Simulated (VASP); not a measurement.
# Cd2TeS (space group P3m1): computed properties

Computed with PBEsol GGA, VASP's PBE PAW potentials (set 64) (plane waves; VASP 6.6.1).

| Item | Result |
|---|---|
| space group | P3m1 (156) |
| cell | a = 4.344 Å, b = 4.344 Å, c = 7.136 Å, α = 90.00°, β = 90.00°, γ = 120.00° |
| volume per atom | 29.16 Å³/atom |
| band gap (over mesh and band path) | none (metal, semimetal or under 0.01 eV) |
| band gap with spin-orbit coupling | 0.01 eV |
| density | 5.47 g/cm³ |

```
CELL_PARAMETERS angstrom
      4.34429     0.00000     0.00000
     -2.17215     3.76227     0.00000
      0.00000     0.00000     7.13586
ATOMIC_POSITIONS crystal
  Cd 0.66667 0.33333 0.47229
  Cd 0.00000 0.00000 0.02498
  Te 0.00000 0.00000 0.63122
  S  0.66667 0.33333 0.11951
```

The path is coarsely sampled, so an indirect gap can come out somewhat too large. Unless said otherwise, spin-orbit coupling is left out, though it shifts the bands of the heavy elements here.

The structure comes from a computed database's Cd2TeS entry (P3m1); how it stands against other phases isn't given here. It was relaxed first, which changed the volume by -6 %. Symmetry was kept, so distortions that lower it aren't found.
